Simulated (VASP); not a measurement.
Computed with LDA (Ceperley-Alder, Perdew-Zunger), VASP's LDA PAW potentials (set 64) (plane waves; VASP 6.6.1). For the first row: Numerical set-up: 520 eV cut-off, 7×7×7 Γ-centred mesh, Gaussian smearing of 0.050 eV, potentials Tl_d Cl.

```json
[
 {"system": "TlCl (CsCl type)", "energy (eV/atom)": "-3.5035"},
 {"system": "Tl atom", "energy (eV/atom)": "-0.1227"},
 {"system": "Cl atom", "energy (eV/atom)": "-0.1918"}
]
```

Atoms are spin-polarised in a large box without symmetry, with the spin fixed by Hund's rule, and may not be in the lowest state of each functional; no zero-point energy is added.  Spin-orbit coupling is left out, which shifts such energies by up to tenths of an eV for the heavy elements here.

What is the cohesive energy per atom of TlCl?

The references average (1×(-0.1227) + 1×(-0.1918))/2 = -0.1573 eV, so the cohesive energy is -0.1573 − (-3.5035) = 3.346 eV/atom. Measured: 2.640 eV/atom at 0 K (as given by CRC Handbook of Chemistry and Physics, Standard Thermodynamic Properties of Chemical Substances; atomisation enthalpy at 298 K (2.630) less the gas atoms' H298-H0 (0.065; 5/2 kT for Tl), plus the solid's thermal (0.066) and zero-point (0.012) energy from a Debye model with theta = 122 K fitted to S(298) = 111.3 J/(mol K); atoms in their measured spin-orbit ground levels; the uncertainty is an estimate of this correction alone).
